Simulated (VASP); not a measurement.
Computed with PBE GGA, VASP's PBE PAW potentials (set 64) (plane waves; VASP 6.6.1).

Input for VASP

### KPOINTS
```
Regular mesh
0
G
 14 14 14
```

POSCAR:
```
NbC
1
    0.0000000000     2.1740665300     2.2413057010
    2.1740665300     0.0000000000     2.2413057010
    2.1740665300     2.1740665300     0.0000000000
Nb C
1 1
Direct
  0.0000000000   0.0000000000   0.0000000000
  0.5000000000   0.5000000000   0.5000000000
```

INCAR:
```
SYSTEM = NbC
PREC = Accurate; ENCUT = 600; LREAL = .False.
LASPH = .True.
EDIFF = 1E-7; NELM = 100; ALGO = Normal
LMAXMIX = 4
ISMEAR = 1; SIGMA = 0.1
GGA = PE
IBRION = 2; NSW = 30; ISIF = 2
EDIFFG = -0.01
LWAVE = .False.; LCHARG = .False.
```

POTCAR, in this order: Nb_sv C (PBE.64 set). Program: vasp_std.

**Question.** What does the run give for the energy per atom (σ→0), pressure, band gap (on the k-mesh)?

**Answer.** 
- energy per atom (σ→0) = -10.218 eV/atom
- band gap (on the k-mesh) = none (metal, semimetal or under 0.01 eV)
- pressure = 21.38 GPa

**OSZICAR**
```
...
DAV:   9    -0.204359134055E+02    0.27558E-02   -0.28992E-02  8528   0.122E+00    0.321E-01
DAV:  10    -0.204360832318E+02   -0.16983E-03   -0.15519E-03  7920   0.513E-01    0.112E-01
DAV:  11    -0.204359657624E+02    0.11747E-03   -0.70992E-04  8372   0.213E-01    0.253E-02
DAV:  12    -0.204359662149E+02   -0.45249E-06   -0.29695E-05  8868   0.841E-02    0.784E-03
DAV:  13    -0.204359654624E+02    0.75245E-06   -0.56527E-06  8844   0.199E-02    0.299E-03
DAV:  14    -0.204359655824E+02   -0.11999E-06   -0.67918E-07  8828   0.133E-02    0.491E-04
DAV:  15    -0.204359655620E+02    0.20416E-07   -0.65492E-09  4048   0.195E-03
   1 F= -.20435966E+02 E0= -.20436045E+02  d E =-.204360E+02
```

The compound is NbC in the rock salt structure. This cell was strained or had an atom moved on purpose. The electron count is odd and the run is not spin-polarised, which forces a metal. VASP warned that the highest band is occupied, so more bands are needed.
